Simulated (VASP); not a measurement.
The input files of a VASP run:

**INCAR**
```
SYSTEM = CoO
PREC = Accurate
ENCUT = 520
EDIFF = 1E-6
NELM = 100
ALGO = Normal
LREAL = .FALSE.
LASPH = .TRUE.
ISMEAR = 0
SIGMA = 0.05
LMAXMIX = 4
ISPIN = 2
MAGMOM = 3.0 0.0
LORBIT = 10
LWAVE = .FALSE.
LCHARG = .FALSE.
ISIF = 2
METAGGA = R2SCAN
LEPSILON = .TRUE.
```

**POSCAR**
```
CoO
1
    2.5067160000     0.0000000000     0.0000000000
    0.0000000000     2.5067160000     0.0000000000
    0.0000000000     0.0000000000     2.5067160000
Co O
1 1
Direct
  0.0000000000   0.0000000000   0.0000000000
  0.5000000000   0.5000000000   0.5000000000
```

### KPOINTS
```
Automatic mesh
0
Gamma
8 8 8
0 0 0
```

POTCAR, in this order: Co O (PBE.64 set). Program: vasp_std.

The resulting files:

File standard output:
```
 POSCAR found type information on POSCAR CoO
 POSCAR found :  2 types and       2 ions
 Reading from existing POTCAR
 Reading from existing POTCAR

 -----------------------------------------------------------------------------
|                                                                             |
|               ----> ADVICE to this user running VASP <----                  |
|                                                                             |
|     You enforced a specific xc type in the INCAR file but a different       |
|     type was found in the POTCAR file.                                      |
|     I HOPE YOU KNOW WHAT YOU ARE DOING!                                     |
|                                                                             |
 -----------------------------------------------------------------------------

 LDA part: xc-table for (None), standard interpolation
 POSCAR, INCAR and KPOINTS ok, starting setup
 WAVECAR not read
 entering main loop
       N       E                     dE             d eps       ncg     rms          rms(c)
DAV:   1     0.782321847952E+02    0.78232E+02   -0.78255E+03  1836   0.153E+03
DAV:   2    -0.204524107135E+02   -0.98685E+02   -0.85568E+02  1925   0.288E+02
DAV:   3    -0.261058448515E+02   -0.56534E+01   -0.55763E+01  2060   0.795E+01
DAV:   4    -0.261792232611E+02   -0.73378E-01   -0.73340E-01  2214   0.855E+00
DAV:   5    -0.261811662926E+02   -0.19430E-02   -0.19430E-02  2179   0.139E+00    0.164E+01
DAV:   6    -0.208151327532E+02    0.53660E+01   -0.25892E+01  2164   0.989E+01    0.207E+01
DAV:   7    -0.201324379293E+02    0.68269E+00   -0.56981E+00  2210   0.646E+01    0.914E+00
DAV:   8    -0.202404596283E+02   -0.10802E+00   -0.65642E-01  2366   0.109E+01    0.485E+00
DAV:   9    -0.202690010048E+02   -0.28541E-01   -0.46434E-01  2560   0.127E+01    0.129E+00
DAV:  10    -0.202981459219E+02   -0.29145E-01   -0.81777E-02  2410   0.565E+00    0.770E-01
DAV:  11    -0.202954527040E+02    0.26932E-02   -0.42081E-02  2420   0.326E+00    0.470E-01
DAV:  12    -0.202979422991E+02   -0.24896E-02   -0.51490E-03  2264   0.130E+00    0.156E-01
DAV:  13    -0.202979279592E+02    0.14340E-04   -0.37693E-04  2365   0.315E-01    0.901E-02
DAV:  14    -0.202980993661E+02   -0.17141E-03   -0.46519E-04  2351   0.307E-01    0.335E-02
DAV:  15    -0.202981005969E+02   -0.12307E-05   -0.45682E-05  2186   0.798E-02    0.118E-02
DAV:  16    -0.202981025308E+02   -0.19339E-05   -0.15643E-06  1488   0.175E-02    0.939E-03
DAV:  17    -0.202981108853E+02   -0.83545E-05   -0.13463E-06  1120   0.290E-02    0.547E-03
DAV:  18    -0.202981117329E+02   -0.84755E-06   -0.32508E-07   945   0.747E-03
   1 F= -.20298112E+02 E0= -.20298112E+02  d E =-.144853E-10  mag=     3.0000

 -----------------------------------------------------------------------------
|                                                                             |
|     EEEEEEE  RRRRRR   RRRRRR   OOOOOOO  RRRRRR      ###     ###     ###     |
|     E        R     R  R     R  O     O  R     R     ###     ###     ###     |
|     E        R     R  R     R  O     O  R     R     ###     ###     ###     |
|     EEEEE    RRRRRR   RRRRRR   O     O  RRRRRR       #       #       #      |
|     E        R   R    R   R    O     O  R   R                               |
|     E        R    R   R    R   O     O  R    R      ###     ###     ###     |
|     EEEEEEE  R     R  R     R  OOOOOOO  R     R     ###     ###     ###     |
|                                                                             |
|     You have switched on METAGGA and linear-response routines. This         |
|     combination is currently not supported. If you have selected            |
|     LEPSILON=.TRUE., you can try using LCALCEPS=.TRUE. instead. In all      |
|     other cases, VASP will stop. SOOO sorry...                              |
|                                                                             |
|       ---->  I REFUSE TO CONTINUE WITH THIS SICK JOB ... BYE!!! <----       |
|                                                                             |
 -----------------------------------------------------------------------------
```

Task: From input and log, find the fault in this run and mend it.

Result: The cause: LEPSILON was set with a meta-GGA. VASP stops with an error: You have switched on METAGGA and linear-response routines. This combination is currently not supported. If you have selected LEPSILON=.TRUE., you can try using LCALCEPS=.TRUE. instead. In all other cases, VASP will stop. SOOO sorry... ----> I REFUSE TO CONTINUE WITH THIS SICK JOB ... BYE!!! <---- To mend it, use finite fields (LCALCEPS) with the meta-GGA, or a GGA with LEPSILON. Both need a band gap. PBE makes this cell a metal, so LEPSILON with PBE would give no meaningful static dielectric constant here. The plain static run on this cell (PBE GGA, plane waves, VASP's PBE PAW potentials (set 64)) converges, and its OSZICAR ends with
```
   1 F= -.12191493E+02 E0= -.12190361E+02  d E =-.226358E-02  mag=     2.9972
```

The structure was generated: CoO was put into the CsCl type (Pm-3m), which need not be its known phase. The cell was not relaxed at this level.
